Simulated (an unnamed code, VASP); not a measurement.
# Bi: VASP beside the unnamed code

Wanted: the spread between two codes on one cell, functional and k mesh. The cell is taken from a series of runs on this material, whose earlier steps may have relaxed, scaled, displaced or heated it; both programs get it as it stands.

Main program and level: unnamed code; plane waves, with VASP 6.6.1 beside it; PBE.

## Step 1: Set-up

The cell holds 2 atoms: 2 Bi. Its edges and angles: a = 4.341 Å, b = 4.406 Å, c = 27.260 Å, α = 90.0°, β = 90.0°, γ = 119.5°. Vacuum lies along c.

## Step 2: unnamed code: zone-centre phonons, PBE, pair 1

The unnamed code runs on its PAW soft_1 files.

Second derivatives magnify differences that forces hide, and they need a tight electronic threshold.

Contents of input.yaml:

```yaml
crystal:
  lattice:
    - [4.3410600945, 0.0, 0.0]
    - [-2.1705300472, 3.8346576876, 0.0]
    - [0.0, 0.0, 27.26]
  atoms:
    - { symbol: Bi, position: [0.3342824202, 0.6685648404, 0.3981787253] }
    - { symbol: Bi, position: [0.6657175798, 0.3314351596, 0.33549699] }
  periodic: [true, true, false]
kpoints:
  mp_grid: { grid: [9, 9, 1] }
hamiltonian:
  xc: pbe
  pseudopotentials: { kind: paw, paw: { folder: soft_1 } }
scf:
  occupations: { method: fixed }
output:
  eigenvalues: true
phonons:
  method: dfpt
```

Command:

```sh
dft run input.yaml --threads 4 --pin off --max-ram 16384MiB --backend cpu --events-out ev --progress --plain --runs-dir out
```

Numbers of over 12 decimals in the logs are rounded to 6 here.

Log:

```text
Warning: crystal.symmetry: narrowed to the stabiliser of the run's FFT grids — unitary ops 4 → 2. A phonons.method: dfpt run fills in the rows of the dynamical matrix that it does not solve by its symmetry operations, which is exact only for operations that map its FFT grids onto themselves: filled in by any other, the frequencies could depend on the order in which like atoms are typed, or, by more than the grids' own error, on where the crystal sits among the grids' points. Excluded: 2 operations. The run can therefore solve more perturbations, solve them on more k-points, or both, and cost more. [rest of the remark cut]
Engine: dft, aarch64-unknown-linux-gnu
Pseudopotentials: kind: paw
Pseudopotential: Bi, paw, valence charge 15, recommended cutoff 420 eV (normal), soft_1/Bi.paw
Functional definition: PBE
  parameter kappa = 0.804
  parameter beta = 0.066725
  exchange = pbe_x(kappa = kappa, mu = beta*pi^2/3)
  correlation = pbe_c(beta = beta)
Crystal: 2 atoms, lattice volume = 453.783 Å³
Basis set: ecut = 420 eV, 8941 PW (Γ), exchange–correlation on 60×60×384 points (8 copies of the dense FFT grid, shifted against one another)
Bands: 19, of which v1, the nominal top of the filled ones, is band 15 counted from 1 (14 counted from 0)
Symmetry: 4 space group operations
k-points: 25 of 81 (irreducible under 2 space group operations, time reversal used)
Non-local potential: Bi, projectors of the file, l = 0: 2, l = 1: 2, l = 2: 2, l = 3: 1
PAW form: soft (Blöchl's): semilocal exchange-correlation on the pseudo side does not see the compensation charge
PAW one-centre angular grid: Bi, 590 points (default); XC on 64 Gauss nodes
Initial density: superposition of atomic densities (neutral atoms: chi_scale 0, normalization atom)
Initial wavefunctions: pseudopotential atomic-orbital guess
Functional: x = pbe(κ = 0.804, μ = 0.219515), c = pbe(β = 0.066725)
iter 1 solved again at ethr=8.39e-4 eV; its pass at ethr=3.10e-3 eV (dr2=2.52e-1 eV) is discarded
SCF iter   1: F=—  HF=-24798.290961 eV  |F-HF|=—  |Δ(HF+E_count)|=         —  Δρ=6.35e-3  dr2=2.56e-1  ethr=8.39e-4  ⟨swp⟩=1.9  Hψ=3289  notcnv=0  defer=38
preconditioner: auto → Resta (q_TF=auto, 1.735 Å⁻¹)  ε∞=1.5  [insulator: Δε(μ)=0.573 eV  Ē_g=6.671 eV  n_scr=44 (ndim 8)  ℏωp=4.9 eV  f_vac=0.763  ε∞_Penn≈1.5  vacuum switching on, ρ_ref=3.2e-3 e/Å³]
SCF iter   2: F=—  HF=-24798.248920 eV  |F-HF|=—  |Δ(HF+E_count)|=   4.20e-2  Δρ=3.36e-3  dr2=5.25e-2  ethr=8.39e-4  ⟨swp⟩=2.8  Hψ=673  notcnv=0  defer=49
SCF iter   3: F=—  HF=-24798.244062 eV  |F-HF|=—  |Δ(HF+E_count)|=   4.86e-3  Δρ=5.87e-4  dr2=1.89e-3  ethr=1.75e-4  ⟨swp⟩=3.5  Hψ=1006  notcnv=0  defer=49
SCF iter   4: F=—  HF=-24798.243939 eV  |F-HF|=—  |Δ(HF+E_count)|=   1.23e-4  Δρ=1.56e-4  dr2=9.21e-5  ethr=6.31e-6  ⟨swp⟩=4.0  Hψ=1081  notcnv=0  defer=50
SCF iter   5: F=—  HF=-24798.243983 eV  |F-HF|=—  |Δ(HF+E_count)|=   4.44e-5  Δρ=2.58e-5  dr2=4.02e-6  ethr=3.07e-7  ⟨swp⟩=3.1  Hψ=964  notcnv=0  defer=50
SCF iter   6: F=—  HF=-24798.243991 eV  |F-HF|=—  |Δ(HF+E_count)|=   7.25e-6  Δρ=4.04e-6  dr2=7.67e-8  ethr=1.34e-8  ⟨swp⟩=3.4  Hψ=993  notcnv=0  defer=49
SCF iter   7: F=—  HF=-24798.244093 eV  |F-HF|=—  |Δ(HF+E_count)|=   1.02e-4  Δρ=1.57e-6  dr2=1.38e-8  ethr=2.56e-10  ⟨swp⟩=3.2  Hψ=1030  notcnv=0  defer=48
SCF iter   8: F=—  HF=-24798.244093 eV  |F-HF|=—  |Δ(HF+E_count)|=   1.83e-9  Δρ=2.20e-7  dr2=1.88e-10  ethr=4.60e-11  ⟨swp⟩=2.3  Hψ=871  notcnv=0  defer=48
SCF iter   9: F=-24798.244093 eV  HF=-24798.244093 eV  |F-HF|=2.91e-11  |Δ(HF+E_count)|=  4.00e-10  Δρ=5.38e-8  dr2=1.57e-11  ethr=1.00e-12  ⟨swp⟩=21.9  Hψ=5073  notcnv=0
SCF 1 converged in 9 iterations: F = -24798.244093 eV  dr2 = 1.57e-11
  greatest PAW one-centre occupation: 0.987 electrons in one spin orbital (limit 2), on the Bi atom at site 1 (counted from 0), in its partial waves of l = 2
DFPT response loops at Γ: preconditioner auto → none (the input reference at scf.mixing.eps_inf says where Resta's filter doesn't serve); β = 0.50; Broyden in place of MSR1
SCF converged after 9 iterations
Free energy (F): -24798.244093 eV
Harris-Foulkes:  -24798.244093 eV  (|F-HF|=2.91e-11)
Internal energy: -24798.244093 eV  (E = F + TS)
E sigma→0 (E₀):  -24798.244093 eV
Fermi energy:    -4.202746 eV
--- Per-component energies (eV) ---
  E_band       = -624.469127
  E_kinetic    = 507.014683
  E_local      = -30584.267194  (includes V_loc(G=0)·N_el)
  E_nonlocal   = 815.705682
  E_hartree    = 14743.299306
  E_xc         = -301.162469
  E_vxc        = -259.430762  (∫ρ·V_xc dr)
  E_paw        = -21327.194895  (= ΣΔE_a)
  E_vpaw       = -590.090749  (= ΣTr[D̂ρ^β])
  E_aug_tail   = 0.000418  (compensation charges beyond the density's cutoff)
  E_ewald      = 11348.360376
  E_smearing   = -0.000000  (= −TS)
  E_closure    = -0.000000  (closes the sum)
  Σ components = -24798.244093   (vs F -24798.244093, Δ=0.00e0)
--- Band table (eV; the first three rows and the last of 25) ---
  k-point 0: bands = [... 11 lower, -12.6009, -4.8760, -4.3402, -4.2027, -3.7096, -1.7322 (-1.7322°), -1.6673, -0.3808]
  k-point 1: bands = [... 11 lower, -12.6534, -5.3710, -4.8601, -4.4353, -2.8597, -2.0745, -1.4580, -0.2407]
  k-point 2: bands = [... 11 lower, -12.8443, -6.3921, -4.9473, -4.8894, -3.0956, -1.5737, -1.1265, 0.0667]
  k-point 24: bands = [... 11 lower, -13.4243, -6.6876, -6.6749, -5.2574, -2.1107, -2.1030, -1.2124, 1.0036]
  ° read free of the cell's end (the report's vacuum.weakly_bound_levels)
--- Phonons (Γ-DFPT): 6 representative perturbations + reference, on 25 of 81 k-points (Σ response iterations 22) ---
  ASR residual: 1.138e-4 → 0.000e0 eV/Å²; symmetrization residual: 2.075e-5 eV/Å²
  The last average, over the group as it would stand without the narrowing to the FFT grids, took up to 8.882e-16 eV/Å² of the zone centre's force constants
  ASR residual per site (eV/Å²): 1.09e-4 1.14e-4
  Γ frequencies (cm⁻¹): 0.00 0.00 0.00 110.13 111.08 137.97
  non-analytic LO–TO correction: not included (Born effective charges unavailable; polar crystals: no LO–TO splitting at Γ)
```

Run time: 32 s. Hardware: 4 threads of Arm Neoverse V2, shared host; peak memory 1.2 GiB.

## Step 3: VASP: zone-centre phonons, PBE, pair 1

The same cell, functional and mesh now go to VASP, with its own data sets.

Lines of VASP's logs that name or quote its potential files are left out.

Contents of INCAR:

```
SYSTEM = Bi
PREC = Accurate
ENCUT = 500
EDIFF = 1E-08
NELM = 120
ISMEAR = 0
SIGMA = 0.01
LREAL = .FALSE.
ALGO = Normal
GGA = PE
NBANDS = 21
LORBIT = 11
LWAVE = .FALSE.
LCHARG = .FALSE.
ISIF = 2
IBRION = 8
LASPH = .TRUE.
GGA_COMPAT = .FALSE.
EFERMI = MIDGAP
NELMDL = -8
KPAR = 2
```

Contents of POSCAR:

```
Bi
1.0
    4.3410600945      0.0000000000      0.0000000000
   -2.1705300472      3.8346576876      0.0000000000
    0.0000000000      0.0000000000     27.2600000000
Bi
2
Direct
    0.3342824202      0.6685648404      0.3981787253
    0.6657175798      0.3314351596      0.3354969900
```

Contents of KPOINTS:

```
Automatic mesh
0
Gamma
9 9 1
0 0 0
```

The projector-augmented-wave data sets are Bi_d (PBE family, release 64).

Command:

```sh
mpirun -np 2 vasp_std
```

Log:

```text
[banner, memory and clock lines left out]
running    2 mpi-ranks, on    1 nodes
 distrk:  each k-point on    1 cores,    2 groups
 distr:  one band on    1 cores,    1 groups

 POSCAR found type information on POSCAR Bi
 POSCAR found :  1 types and       2 ions
 LDA part: xc-table for (Slater+PW92), standard interpolation
 POSCAR, INCAR and KPOINTS ok, starting setup
 FFT: planning ... GRIDC
 FFT: planning ... GRID_SOFT
 FFT: planning ... GRID
 WAVECAR not read
 entering main loop
       N       E                     dE             d eps       ncg     rms          rms(c)
DAV:   1     0.206702032155E+03    0.20670E+03   -0.13288E+04  1490   0.101E+03
DAV:   2     0.849954210200E+01   -0.19820E+03   -0.19523E+03  1208   0.284E+02
DAV:   3    -0.703223584701E+01   -0.15532E+02   -0.15465E+02  1213   0.979E+01
DAV:   4    -0.758043641245E+01   -0.54820E+00   -0.54791E+00  1365   0.191E+01
DAV:   5    -0.760014857579E+01   -0.19712E-01   -0.19712E-01  1470   0.355E+00
DAV:   6    -0.760077843249E+01   -0.62986E-03   -0.62986E-03  1574   0.566E-01
DAV:   7    -0.760079662272E+01   -0.18190E-04   -0.18190E-04  1532   0.734E-02
DAV:   8    -0.760079719490E+01   -0.57218E-06   -0.57183E-06  1614   0.110E-02    0.145E+00
DAV:   9    -0.757103903218E+01    0.29758E-01   -0.17368E-02  1228   0.101E+00    0.895E-01
DAV:  10    -0.754705185837E+01    0.23987E-01   -0.53145E-02  1221   0.157E+00    0.147E-01
DAV:  11    -0.754639014919E+01    0.66171E-03   -0.46289E-03  1220   0.428E-01    0.359E-02
DAV:  12    -0.754614879052E+01    0.24136E-03   -0.30794E-04  1245   0.114E-01    0.250E-02
DAV:  13    -0.754613474143E+01    0.14049E-04   -0.34308E-04  1141   0.106E-01    0.126E-02
DAV:  14    -0.754620803735E+01   -0.73296E-04   -0.48738E-05  1224   0.369E-02    0.847E-03
[...]
DAV:  19    -0.754656885916E+01   -0.20615E-04   -0.14393E-06   971   0.229E-03    0.433E-04
DAV:  20    -0.754658761256E+01   -0.18753E-04   -0.78238E-07   955   0.204E-03    0.288E-04
DAV:  21    -0.754659082202E+01   -0.32095E-05   -0.73492E-08   959   0.130E-03    0.173E-04
DAV:  22    -0.754659310455E+01   -0.22825E-05   -0.63530E-08   895   0.868E-04    0.658E-05
DAV:  23    -0.754659382220E+01   -0.71765E-06   -0.16649E-08   945   0.370E-04    0.353E-05
DAV:  24    -0.754659390058E+01   -0.78381E-07    0.15091E-09   937   0.123E-04    0.194E-05
DAV:  25    -0.754659395444E+01   -0.53859E-07    0.19307E-09   892   0.968E-05    0.986E-06
DAV:  26    -0.754659396079E+01   -0.63496E-08    0.27321E-09   770   0.497E-05
   1 F= -.75465940E+01 E0= -.75465940E+01  d E =0.000000E+00
 Linear response reoptimize wavefunctions to high precision
DAV:   1    -0.754659396302E+01   -0.22310E-08    0.27812E-09   828   0.267E-05
DAV:   2    -0.754659396302E+01   -0.18190E-11    0.28128E-09   770   0.138E-05
DAV:   3    -0.754659396299E+01    0.30923E-10    0.28074E-09   775   0.911E-06
 Linear response DOF=           3
 Linear response progress:
  Degree of freedom:   1/  3
       N       E                     dE             d eps       ncg     rms          rms(c)
RMM:   1    -0.324706980963E+00   -0.32471E+00    0.20963E-01  2297   0.843E+00
RMM:   2    -0.333108727732E+00   -0.84017E-02   -0.23230E-02  2941   0.116E+00    0.407E-02
RMM:   3    -0.333292626952E+00   -0.18390E-03   -0.18318E-03  3114   0.327E-01    0.253E-02
RMM:   4    -0.333174472345E+00    0.11815E-03   -0.14404E-04  3158   0.106E-01    0.582E-03
RMM:   5    -0.333198474632E+00   -0.24002E-04   -0.12091E-05  3106   0.311E-02    0.247E-03
RMM:   6    -0.333218741918E+00   -0.20267E-04   -0.95078E-07  3256   0.144E-02    0.888E-04
RMM:   7    -0.333223451716E+00   -0.47098E-05    0.85619E-07  3337   0.578E-03    0.534E-04
RMM:   8    -0.333225696742E+00   -0.22450E-05    0.94019E-07  3295   0.267E-03    0.181E-04
RMM:   9    -0.333223418243E+00    0.22785E-05    0.86627E-07  3335   0.828E-04    0.586E-05
RMM:  10    -0.333222780164E+00    0.63808E-06    0.44364E-07  3384   0.327E-04    0.207E-05
RMM:  11    -0.333223008937E+00   -0.22877E-06   -0.31158E-07  3330   0.158E-04    0.807E-06
RMM:  12    -0.333223029798E+00   -0.20860E-07    0.10130E-08  3375   0.868E-05    0.361E-06
RMM:  13    -0.333223053960E+00   -0.24162E-07    0.15325E-07  3371   0.504E-05    0.151E-06
RMM:  14    -0.333223089813E+00   -0.35853E-07   -0.10726E-07  3465   0.304E-05    0.927E-07
RMM:  15    -0.333223103653E+00   -0.13840E-07    0.45532E-08  3421   0.177E-05    0.435E-07
RMM:  16    -0.333223107265E+00   -0.36118E-08   -0.30232E-09  3217   0.961E-06    0.276E-07
 first order change of Fermi-energy  -0.46245E-03
 force on displaced ion       1 direction 1 :  -4.723   0.001   0.001
 Linear response progress:
  Degree of freedom:   2/  3
       N       E                     dE             d eps       ncg     rms          rms(c)
RMM:   1    -0.325142647485E+00   -0.32514E+00    0.19913E-01  1401   0.839E+00
RMM:   2    -0.333616426432E+00   -0.84738E-02   -0.23239E-02  1799   0.116E+00    0.410E-02
RMM:   3    -0.333799917726E+00   -0.18349E-03   -0.18171E-03  1908   0.326E-01    0.255E-02
RMM:   4    -0.333682924459E+00    0.11699E-03   -0.14598E-04  1943   0.105E-01    0.586E-03
RMM:   5    -0.333706324903E+00   -0.23400E-04   -0.16294E-05  1896   0.310E-02    0.247E-03
RMM:   6    -0.333725705611E+00   -0.19381E-04   -0.30492E-06  1991   0.144E-02    0.891E-04
RMM:   7    -0.333730394147E+00   -0.46885E-05   -0.16686E-06  2030   0.585E-03    0.536E-04
RMM:   8    -0.333732225612E+00   -0.18315E-05   -0.56751E-07  1999   0.261E-03    0.177E-04
RMM:   9    -0.333729999760E+00    0.22259E-05   -0.12771E-07  2035   0.784E-04    0.503E-05
RMM:  10    -0.333729541022E+00    0.45874E-06    0.18052E-07  2055   0.324E-04    0.207E-05
RMM:  11    -0.333729662333E+00   -0.12131E-06    0.73593E-08  2018   0.156E-04    0.797E-06
RMM:  12    -0.333729753492E+00   -0.91159E-07   -0.39301E-09  2039   0.892E-05    0.357E-06
RMM:  13    -0.333729777441E+00   -0.23949E-07    0.30054E-08  2039   0.513E-05    0.163E-06
RMM:  14    -0.333729802226E+00   -0.24786E-07    0.14799E-08  1982   0.298E-05    0.953E-07
RMM:  15    -0.333729826048E+00   -0.23822E-07   -0.58298E-09  1864   0.172E-05    0.714E-07
RMM:  16    -0.333729828607E+00   -0.25586E-08   -0.67649E-09  1754   0.990E-06    0.415E-07
 first order change of Fermi-energy   0.94694E+00
 force on displaced ion       1 direction 2 :  -0.000  -4.663  -0.098
 Linear response progress:
  Degree of freedom:   3/  3
       N       E                     dE             d eps       ncg     rms          rms(c)
RMM:   1    -0.360975630242E+00   -0.36098E+00    0.25232E-01  1399   0.854E+00
RMM:   2    -0.369914221911E+00   -0.89386E-02   -0.23481E-02  1803   0.117E+00    0.550E-02
RMM:   3    -0.369842611706E+00    0.71610E-04   -0.18447E-03  1912   0.343E-01    0.320E-02
RMM:   4    -0.369601456024E+00    0.24116E-03   -0.24673E-04  1919   0.132E-01    0.117E-02
RMM:   5    -0.369591440944E+00    0.10015E-04   -0.34539E-05  2037   0.459E-02    0.547E-03
RMM:   6    -0.369637037403E+00   -0.45596E-04   -0.46857E-06  2010   0.165E-02    0.169E-03
RMM:   7    -0.369655461986E+00   -0.18425E-04   -0.10419E-06  2064   0.739E-03    0.925E-04
RMM:   8    -0.369672173851E+00   -0.16712E-04   -0.67927E-07  1712   0.428E-03    0.412E-04
RMM:   9    -0.369679961913E+00   -0.77881E-05   -0.26840E-07  1942   0.247E-03    0.299E-04
RMM:  10    -0.369685211711E+00   -0.52498E-05   -0.25755E-07  1789   0.149E-03    0.143E-04
RMM:  11    -0.369687182409E+00   -0.19707E-05   -0.24071E-08  2037   0.920E-04    0.933E-05
RMM:  12    -0.369688332045E+00   -0.11496E-05   -0.54743E-08  1774   0.626E-04    0.483E-05
RMM:  13    -0.369688801263E+00   -0.46922E-06   -0.10542E-08  2137   0.384E-04    0.344E-05
RMM:  14    -0.369688850308E+00   -0.49045E-07    0.23390E-08  1846   0.264E-04    0.259E-05
RMM:  15    -0.369689075608E+00   -0.22530E-06    0.89440E-09  1867   0.120E-04    0.138E-05
RMM:  16    -0.369689327330E+00   -0.25172E-06   -0.60689E-09  2038   0.104E-04    0.650E-06
RMM:  17    -0.369689321028E+00    0.63025E-08   -0.31185E-08  2080   0.514E-05    0.374E-06
 first order change of Fermi-energy   0.24390E+01
 force on displaced ion       1 direction 3 :  -0.000  -0.099  -7.352
 Linear response finished
```

Hardware: 2 MPI ranks of Intel Xeon 6975P-C (Granite Rapids), shared host.

From OUTCAR (step 3):

```text
ion  position               nearest neighbor table
   1  0.334  0.669  0.398-   2 3.05   2 3.05   2 3.06
   2  0.666  0.331  0.335-   1 3.05   1 3.05   1 3.06

  LATTYP: Found a base centered orthorhombic cell.
 ALAT       =     4.3410600945
 B/A-ratio  =     1.7666918237
 C/A-ratio  =     6.2795721337

 Subroutine GETGRP returns: Found  4 space group operations
 (whereof  2 operations were pure point group operations)

The static configuration has the point symmetry C_1h.
 The point group associated with its full space group is C_2h.

 Found     25 irreducible k-points:

   k-points           NKPTS =     25   k-points in BZ     NKDIM =     25   number of bands    NBANDS=     21

   dimension x,y,z NGX =    32 NGY =   32 NGZ =  200
   dimension x,y,z NGXF=    64 NGYF=   64 NGZF=  400

   ENCUT  =  500.0 eV  36.75 Ry    6.06 a.u.   7.91  8.03 49.70*2*pi/ulx,y,z

   NELECT =      30.0000    total number of electrons

 k-points in reciprocal lattice and weights: Automatic mesh
   0.00000000  0.00000000  0.00000000       0.012
   0.11111111  0.00000000  0.00000000       0.049
   0.22222222 -0.00000000  0.00000000       0.049
   0.33333333 -0.00000000  0.00000000       0.049
   0.44444444 -0.00000000  0.00000000       0.049
   0.00000000  0.11111111  0.00000000       0.025
   0.11111111  0.11111111  0.00000000       0.049
   0.22222222  0.11111111  0.00000000       0.049
   0.33333333  0.11111111  0.00000000       0.049
[...]
0.00000000  0.44444444  0.00000000       0.025
   0.11111111  0.44444444  0.00000000       0.025

 average (electrostatic) potential at core
       1-113.1481       2-113.1481

  Total       -0.1434848     -0.5129042     -0.0040019     -0.0000000     -0.0000745     -0.0000000
  in kB       -0.5066035     -1.8109171     -0.0141295     -0.0000000     -0.0002632     -0.0000000
  external PRESSURE =      -0.7772167 kB  Pullay stress =       0.0000000 kB

  energy-cutoff  :      500.00
  volume of cell :      453.78
      direct lattice vectors                 reciprocal lattice vectors
     4.341060095  0.000000000  0.000000000     0.230358479  0.130389735  0.000000000
    -2.170530047  3.834657688  0.000000000     0.000000000  0.260779470  0.000000000
     0.000000000  0.000000000 27.260000000     0.000000000  0.000000000  0.036683786

 POSITION                                       TOTAL-FORCE (eV/Angst)
 -----------------------------------------------------------------------------------
      0.00000      2.56372     10.85435         0.000000      0.000040      0.013826
      2.17053      1.27094      9.14565        -0.000000     -0.000040     -0.013826
 -----------------------------------------------------------------------------------
    total drift:                               -0.000000      0.000008      0.000229

 Eigenvectors and eigenvalues of the dynamical matrix
 ----------------------------------------------------

   1 f  =    4.147925 THz    26.062182 2PiTHz  138.359886 cm-1    17.154432 meV
             X         Y         Z           dx          dy          dz
      0.000000  2.563717 10.854352     0.000000    0.025868    0.706633
      2.170530  1.270940  9.145648    -0.000000   -0.025868   -0.706633

   2 f  =    3.323602 THz    20.882810 2PiTHz  110.863442 cm-1    13.745309 meV
             X         Y         Z           dx          dy          dz
      0.000000  2.563717 10.854352     0.707107    0.000000   -0.000000
      2.170530  1.270940  9.145648    -0.707107   -0.000000    0.000000

   3 f  =    3.301153 THz    20.741754 2PiTHz  110.114598 cm-1    13.652464 meV
             X         Y         Z           dx          dy          dz
      0.000000  2.563717 10.854352    -0.000000    0.706633   -0.025868
      2.170530  1.270940  9.145648     0.000000   -0.706633    0.025868

   4 f  =    0.000000 THz     0.000000 2PiTHz    0.000002 cm-1     0.000000 meV
             X         Y         Z           dx          dy          dz
      0.000000  2.563717 10.854352    -0.543795   -0.431136   -0.135679
      2.170530  1.270940  9.145648    -0.543795   -0.431136   -0.135679

   5 f  =    0.000000 THz     0.000000 2PiTHz    0.000001 cm-1     0.000000 meV
             X         Y         Z           dx          dy          dz
      0.000000  2.563717 10.854352    -0.451047    0.504002    0.206249
      2.170530  1.270940  9.145648    -0.451047    0.504002    0.206249

   6 f/i=    0.000000 THz     0.000000 2PiTHz    0.000001 cm-1     0.000000 meV
             X         Y         Z           dx          dy          dz
      0.000000  2.563717 10.854352    -0.029047    0.245161   -0.662610
      2.170530  1.270940  9.145648    -0.029047    0.245161   -0.662610

 ELASTIC MODULI CONTR FROM IONIC RELAXATION (kBar)
 Direction    XX          YY          ZZ          XY          YZ          ZX
 --------------------------------------------------------------------------------
 XX         -27.0383    -11.8363    -37.2683     -0.0000    -19.3142     -0.0000
 YY         -11.8363    -26.4856    -38.2407     -0.0000     16.3360      0.0000
 ZZ         -37.2683    -38.2407    -73.9352     -0.0000     -1.1070     -0.0000
 XY          -0.0000     -0.0000     -0.0000     -9.2769      0.0000    -20.8427
 YZ         -19.3142     16.3360     -1.1070      0.0000    -42.6455     -0.0000
 ZX          -0.0000      0.0000     -0.0000    -20.8427     -0.0000    -46.8278
 --------------------------------------------------------------------------------
```

(Continued in part 2 of 2.)

[Lines on the potential files, build, host, timing and source positions are cut from VASP's logs without a mark.]

[Logs are printed without paths, hosts, clocks, repeated set-up lines and the standing remarks that a program may print on its own settings, such as how far it seeks lower states.]

[Hosts, paths, dates, database ids (printed as entryN), source tags and the programs' standing remarks are cut or masked in the printed files.]

[VASP runs that did not converge can be left out without a line of their own.]
